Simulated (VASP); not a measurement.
Calculation: r2SCAN meta-GGA, VASP's PBE PAW potentials (set 64) (plane waves; VASP).

The input files of a VASP run:

INCAR:
```
! general
SYSTEM   =  Tl(100) slab
PREC     =  Normal
ENCUT    =  400   ! plane-wave cut-off (eV)
LREAL    =  .FALSE.
LASPH    =  .TRUE.   ! aspherical one-centre terms

! electronic loop
EDIFF    =  1E-5
NELM     =  100
NELMIN   =  4
ALGO     =  Normal
LMAXMIX  =  4
LMIXTAU  =  .TRUE.

! smearing
ISMEAR   =  1
SIGMA    =  0.1   ! width (eV)

! functional
METAGGA  =  R2SCAN

! ions
IBRION   =  2
NSW      =  120   ! most ionic steps
ISIF     =  2
EDIFFG   =  -0.03

! output
LWAVE    =  .TRUE.
LCHARG   =  .FALSE.

! other
LDIPOL   =  .TRUE.
IDIPOL   =  3
DIPOL    =  0.5 0.5 0.5
```

POSCAR:
```
Tl(100) slab
1
    5.5571291924     0.0000000000     0.0000000000
   -0.0000000000     3.5426836811     0.0000000000
    0.0000000000     0.0000000000    27.6306719480
Tl
8
Direct
  0.2500000000   0.5000000000   0.3501149047
  0.7500000000   0.0000000000   0.3198300125
  0.2500000000   0.0000000000   0.4629615005
  0.7500000000   0.5000000000   0.4271660182
  0.2500000000   0.5000000000   0.5728339818
  0.7500000000   1.0000000000   0.5370384995
  0.2500000000   1.0000000000   0.6801699875
  0.7500000000   0.5000000000   0.6498850953
```

KPOINTS:
```
Automatic mesh
0
Gamma
5 8 1
0 0 0
```

POTCAR, in this order: Tl_d (PBE.64 set). Program: vasp_std.

Output

**OSZICAR**
```
...
DAV:   1    -0.424561291021E+03    0.79509E-02   -0.22478E+00  1878   0.519E+00    0.130E-01
DAV:   2    -0.424567628879E+03   -0.63379E-02   -0.30806E-02  1860   0.922E-01    0.483E-02
DAV:   3    -0.424570372960E+03   -0.27441E-02   -0.96827E-03  1860   0.392E-01    0.387E-02
DAV:   4    -0.424570024455E+03    0.34850E-03   -0.24605E-03  1860   0.211E-01    0.282E-02
DAV:   5    -0.424570296998E+03   -0.27254E-03   -0.92515E-05  1744   0.433E-02    0.235E-02
DAV:   6    -0.424570729633E+03   -0.43263E-03   -0.16637E-04  1836   0.549E-02    0.105E-02
DAV:   7    -0.424570880940E+03   -0.15131E-03   -0.24749E-04  1860   0.770E-02    0.394E-03
DAV:   8    -0.424570944943E+03   -0.64003E-04   -0.21616E-05  1272   0.308E-02    0.190E-03
DAV:   9    -0.424570960712E+03   -0.15769E-04   -0.98657E-06  1152   0.207E-02    0.128E-03
DAV:  10    -0.424570973604E+03   -0.12892E-04   -0.67780E-06  1152   0.165E-02    0.998E-04
DAV:  11    -0.424570982473E+03   -0.88694E-05   -0.48458E-06  1144   0.164E-02
   3 F= -.42457098E+03 E0= -.42457294E+03  d E =-.174890E+00
       N       E                     dE             d eps       ncg     rms          rms(c)
DAV:   1    -0.424535362626E+03    0.35611E-01   -0.89986E+00  1872   0.104E+01    0.260E-01
DAV:   2    -0.424567572310E+03   -0.32210E-01   -0.11759E-01  1902   0.181E+00    0.973E-02
DAV:   3    -0.424570466595E+03   -0.28943E-02   -0.25787E-02  1860   0.668E-01    0.768E-02
DAV:   4    -0.424569637154E+03    0.82944E-03   -0.92308E-03  1860   0.377E-01    0.553E-02
DAV:   5    -0.424570534547E+03   -0.89739E-03   -0.32256E-04  2054   0.652E-02    0.476E-02
DAV:   6    -0.424572017475E+03   -0.14829E-02   -0.45694E-04  1860   0.840E-02    0.249E-02
DAV:   7    -0.424572790901E+03   -0.77343E-03   -0.10086E-03  1878   0.136E-01    0.819E-03
DAV:   8    -0.424572884311E+03   -0.93410E-04   -0.45801E-05  1366   0.401E-02    0.396E-03
DAV:   9    -0.424572932705E+03   -0.48394E-04   -0.20522E-05  1308   0.233E-02    0.288E-03
DAV:  10    -0.424572950464E+03   -0.17760E-04   -0.21237E-05  1260   0.245E-02    0.272E-03
DAV:  11    -0.424572998387E+03   -0.47922E-04   -0.65918E-06  1132   0.170E-02    0.250E-03
DAV:  12    -0.424573007128E+03   -0.87408E-05   -0.21515E-06  1148   0.960E-03
   4 F= -.42457301E+03 E0= -.42457485E+03  d E =-.176914E+00
       N       E                     dE             d eps       ncg     rms          rms(c)
DAV:   1    -0.424427391810E+03    0.14561E+00   -0.36095E+01  1872   0.208E+01    0.523E-01
DAV:   2    -0.424552437228E+03   -0.12505E+00   -0.46169E-01  1934   0.356E+00    0.199E-01
DAV:   3    -0.424562713054E+03   -0.10276E-01   -0.77135E-02  1878   0.119E+00    0.152E-01
DAV:   4    -0.424559900729E+03    0.28123E-02   -0.31442E-02  1866   0.697E-01    0.109E-01
DAV:   5    -0.424563161985E+03   -0.32613E-02   -0.12088E-03  2034   0.129E-01    0.940E-02
DAV:   6    -0.424567796021E+03   -0.46340E-02   -0.16497E-03  1866   0.162E-01    0.488E-02
DAV:   7    -0.424570658393E+03   -0.28624E-02   -0.34669E-03  1884   0.237E-01    0.158E-02
DAV:   8    -0.424570818041E+03   -0.15965E-03   -0.14080E-04  1796   0.641E-02    0.955E-03
DAV:   9    -0.424570980125E+03   -0.16208E-03   -0.67515E-05  1590   0.380E-02    0.592E-03
DAV:  10    -0.424571142451E+03   -0.16233E-03   -0.70082E-05  1740   0.494E-02    0.692E-03
DAV:  11    -0.424571169553E+03   -0.27102E-04   -0.69062E-06  1170   0.155E-02    0.543E-03
DAV:  12    -0.424571191103E+03   -0.21550E-04   -0.71137E-06  1188   0.187E-02    0.234E-03
DAV:  13    -0.424571182170E+03    0.89327E-05   -0.12637E-05  1166   0.255E-02
   5 F= -.42457118E+03 E0= -.42457298E+03  d E =-.175090E+00
       N       E                     dE             d eps       ncg     rms          rms(c)
DAV:   1    -0.424495108879E+03    0.76082E-01   -0.18784E+01  1878   0.150E+01    0.383E-01
DAV:   2    -0.424528843376E+03   -0.33734E-01   -0.23990E-01  1938   0.256E+00    0.144E-01
DAV:   3    -0.424563405890E+03   -0.34563E-01   -0.66726E-02  1860   0.991E-01    0.110E-01
DAV:   4    -0.424564878806E+03   -0.14729E-02   -0.19598E-02  1860   0.555E-01    0.793E-02
DAV:   5    -0.424567225210E+03   -0.23464E-02   -0.83451E-04  2024   0.112E-01    0.617E-02
DAV:   6    -0.424571683472E+03   -0.44583E-02   -0.17846E-03  1872   0.170E-01    0.239E-02
DAV:   7    -0.424573020419E+03   -0.13369E-02   -0.12372E-03  1872   0.147E-01    0.103E-02
DAV:   8    -0.424572980299E+03    0.40120E-04   -0.40620E-04  1786   0.114E-01    0.509E-03
DAV:   9    -0.424573155985E+03   -0.17569E-03   -0.97684E-05  1548   0.469E-02    0.408E-03
DAV:  10    -0.424573198500E+03   -0.42515E-04   -0.55888E-05  1316   0.463E-02    0.254E-03
DAV:  11    -0.424573239961E+03   -0.41461E-04   -0.37496E-05  1272   0.322E-02    0.242E-03
DAV:  12    -0.424573264156E+03   -0.24196E-04   -0.25378E-05  1272   0.295E-02    0.153E-03
DAV:  13    -0.424573268658E+03   -0.45019E-05   -0.14053E-05  1208   0.246E-02
   6 F= -.42457327E+03 E0= -.42457505E+03  d E =-.177176E+00
       N       E                     dE             d eps       ncg     rms          rms(c)
DAV:   1    -0.424569566727E+03    0.36974E-02   -0.10411E+00  1860   0.344E+00    0.832E-02
DAV:   2    -0.424568156292E+03    0.14104E-02   -0.13901E-02  1904   0.594E-01    0.348E-02
DAV:   3    -0.424572706236E+03   -0.45499E-02   -0.26391E-03  1872   0.214E-01    0.256E-02
DAV:   4    -0.424572078958E+03    0.62728E-03   -0.58508E-04  1896   0.101E-01    0.187E-02
DAV:   5    -0.424572720141E+03   -0.64118E-03   -0.67722E-05  1542   0.318E-02    0.128E-02
DAV:   6    -0.424573672077E+03   -0.95194E-03   -0.23909E-04  1896   0.622E-02    0.277E-03
DAV:   7    -0.424573783321E+03   -0.11124E-03   -0.36256E-05  1392   0.305E-02    0.257E-03
DAV:   8    -0.424573885977E+03   -0.10266E-03   -0.40494E-05  1624   0.427E-02    0.258E-03
DAV:   9    -0.424573934737E+03   -0.48759E-04   -0.10930E-05  1200   0.167E-02    0.177E-03
DAV:  10    -0.424573947989E+03   -0.13253E-04   -0.62991E-06  1194   0.156E-02    0.132E-03
DAV:  11    -0.424573977505E+03   -0.29516E-04   -0.57346E-06  1152   0.127E-02    0.105E-03
DAV:  12    -0.424573958836E+03    0.18669E-04   -0.81892E-06  1152   0.213E-02    0.506E-04
DAV:  13    -0.424573995211E+03   -0.36375E-04   -0.38437E-06  1156   0.137E-02    0.360E-04
DAV:  14    -0.424573992861E+03    0.23496E-05   -0.15251E-06  1114   0.902E-03
   7 F= -.42457399E+03 E0= -.42457581E+03  d E =-.724203E-03
       N       E                     dE             d eps       ncg     rms          rms(c)
DAV:   1    -0.424535616451E+03    0.38379E-01   -0.93853E+00  1860   0.103E+01    0.255E-01
DAV:   2    -0.424542531219E+03   -0.69148E-02   -0.11870E-01  1922   0.175E+00    0.105E-01
DAV:   3    -0.424570237960E+03   -0.27707E-01   -0.20355E-02  1878   0.601E-01    0.763E-02
DAV:   4    -0.424564925782E+03    0.53122E-02   -0.52536E-03  1878   0.297E-01    0.551E-02
DAV:   5    -0.424568581491E+03   -0.36557E-02   -0.43999E-04  2042   0.786E-02    0.389E-02
DAV:   6    -0.424573350385E+03   -0.47689E-02   -0.12773E-03  1872   0.132E-01    0.809E-03
DAV:   7    -0.424574215674E+03   -0.86529E-03   -0.26267E-04  1948   0.671E-02    0.744E-03
DAV:   8    -0.424574500335E+03   -0.28466E-03   -0.78715E-05  1660   0.566E-02    0.591E-03
DAV:   9    -0.424574846232E+03   -0.34590E-03   -0.51287E-05  1466   0.333E-02    0.436E-03
DAV:  10    -0.424574916114E+03   -0.69882E-04   -0.16694E-05  1352   0.190E-02    0.392E-03
DAV:  11    -0.424575030921E+03   -0.11481E-03   -0.34569E-05  1410   0.346E-02    0.298E-03
DAV:  12    -0.424575146076E+03   -0.11516E-03   -0.54016E-05  1724   0.491E-02    0.236E-03
DAV:  13    -0.424575161019E+03   -0.14943E-04   -0.13640E-05  1172   0.212E-02    0.123E-03
DAV:  14    -0.424575203474E+03   -0.42455E-04   -0.10884E-05  1140   0.220E-02    0.719E-04
DAV:  15    -0.424575238716E+03   -0.35241E-04   -0.44255E-06  1156   0.143E-02    0.457E-04
DAV:  16    -0.424575230871E+03    0.78447E-05   -0.24052E-06  1132   0.101E-02
   8 F= -.42457523E+03 E0= -.42457717E+03  d E =-.196221E-02
```

**OUTCAR**
```
------------------------ aborting loop because EDIFF is reached ----------------------------------------
  FORCE on cell =-STRESS in cart. coord.  units (eV):
  Direction    XX          YY          ZZ          XY          YZ          ZX
  --------------------------------------------------------------------------------------
  Total        0.7164458     -2.3543492     -0.5960103      0.0000000      0.0000000      0.0000000
  in kB        2.1101805     -6.9343721     -1.7554562      0.0000000      0.0000000      0.0000000
  external PRESSURE =      -2.1932159 kB  Pullay stress =       0.0000000 kB
  volume of cell :      543.97
      direct lattice vectors                 reciprocal lattice vectors
     5.557129192  0.000000000  0.000000000     0.179949029  0.000000000  0.000000000
     0.000000000  3.542683681  0.000000000     0.000000000  0.282271885  0.000000000
     0.000000000  0.000000000 27.630671948     0.000000000  0.000000000  0.036191664
 POSITION                                       TOTAL-FORCE (eV/Angst)
 -----------------------------------------------------------------------------------
      1.38928      1.77134      9.74291         0.000000     -0.000000      0.000122
      4.16785      0.00000      8.81604        -0.000000      0.000000      0.026241
      1.38928      0.00000     12.78169        -0.000000      0.000000      0.026303
      4.16785      1.77134     11.82324        -0.000000      0.000000      0.015861
      1.38928      1.77134     15.80743         0.000000      0.000000     -0.015861
      4.16785      0.00000     14.84898        -0.000000     -0.000000     -0.026303
      1.38928      0.00000     18.81463         0.000000      0.000000     -0.026241
      4.16785      1.77134     17.88776        -0.000000      0.000000     -0.000122
 -----------------------------------------------------------------------------------
    total drift:                                0.000000     -0.000000      0.000000
  FREE ENERGIE OF THE ION-ELECTRON SYSTEM (eV)
  ---------------------------------------------------
  free  energy   TOTEN  =      -424.5752308712 eV

  energy  without entropy=     -424.5810423038  energy(sigma->0) =     -424.57716802

 reached required accuracy - stopping structural energy minimisation
```
(Selected blocks of OUTCAR.)

### CONTCAR
```
Tl(100) slab
   1.00000000000000
     5.5571291923999997    0.0000000000000000    0.0000000000000000
     0.0000000000000000    3.5426836811000002    0.0000000000000000
     0.0000000000000000    0.0000000000000000   27.6306719479999998
  Tl
     8
Direct
     0.2500000000000000    0.5000000000000000    0.3526121972917574
     0.7500000000000000    0.0000000000000000    0.3190673060128300
     0.2500000000000000    0.0000000000000000    0.4625906846926235
     0.7500000000000000    0.5000000000000000    0.4279028569986821
     0.2500000000000000    0.5000000000000000    0.5720971430013179
     0.7500000000000000    0.0000000000000000    0.5374093153073765
     0.2500000000000000    0.0000000000000000    0.6809326939871700
     0.7500000000000000    0.5000000000000000    0.6473878027082427
```

### OUTCAR
```
 val. band max:        0.6922936417   @ k =   0.4000   0.0000   0.0000

 cond. band min:       0.7963174484   @ k =   0.2000   0.5000   0.0000


 Fermi energy:         0.7126374206

 k-point     1 :       0.0000    0.0000    0.0000
  band No.  band energies     occupation
      1     -11.6863      2.00000
      2     -11.6632      2.00000
      3     -11.5743      2.00000
      4     -11.5374      2.00000
      5     -11.5215      2.00000
      6     -11.5033      2.00000
      7     -11.5008      2.00000
      8     -11.4659      2.00000
      9     -11.4608      2.00000
     10     -11.4603      2.00000
     11     -11.4078      2.00000
     12     -11.3979      2.00000
     13     -11.3747      2.00000
     14     -11.3615      2.00000
     15     -11.3607      2.00000
     16     -11.3494      2.00000
     17     -11.3411      2.00000
     18     -11.3309      2.00000
     19     -11.3264      2.00000
     20     -11.3224      2.00000
     21     -11.2881      2.00000
     22     -11.2805      2.00000
     23     -11.2724      2.00000
     24     -11.2722      2.00000
     25     -11.2674      2.00000
     26     -11.2357      2.00000
     27     -11.1908      2.00000
     28     -11.1224      2.00000
     29     -11.1203      2.00000
     30     -11.1196      2.00000
     31     -11.1162      2.00000
     32     -11.0750      2.00000
     33     -10.9754      2.00000
     34     -10.9754      2.00000
     35     -10.9714      2.00000
     36     -10.9680      2.00000
     37     -10.9665      2.00000
     38     -10.9491      2.00000
     39     -10.8743      2.00000
     40     -10.8549      2.00000
     41      -9.2367      2.00000
     42      -8.6011      2.00000
     43      -7.4965      2.00000
     44      -6.1396      2.00000
     45      -4.4061      2.00000
     46      -4.1128      2.00000
     47      -3.6759      2.00000
     48      -3.5727      2.00000
     49      -1.7166      2.00000
     50      -1.0098      2.00000
     51      -0.0574      2.00000
...
```

Unless said otherwise, spin-orbit coupling is left out, though it shifts the bands of the heavy elements here.

The cell is a thin slab with vacuum, built from Tl (hcp): (100) face.

An ionic step before those shown stopped at NELM without reaching self-consistency, so the large d E of steps 3 to 6 is no measure of the energy gained by relaxation. The slab is a metal: the "val. band max" and "cond. band min" are only levels on the k-mesh next to the Fermi energy, not the edges of a gap.
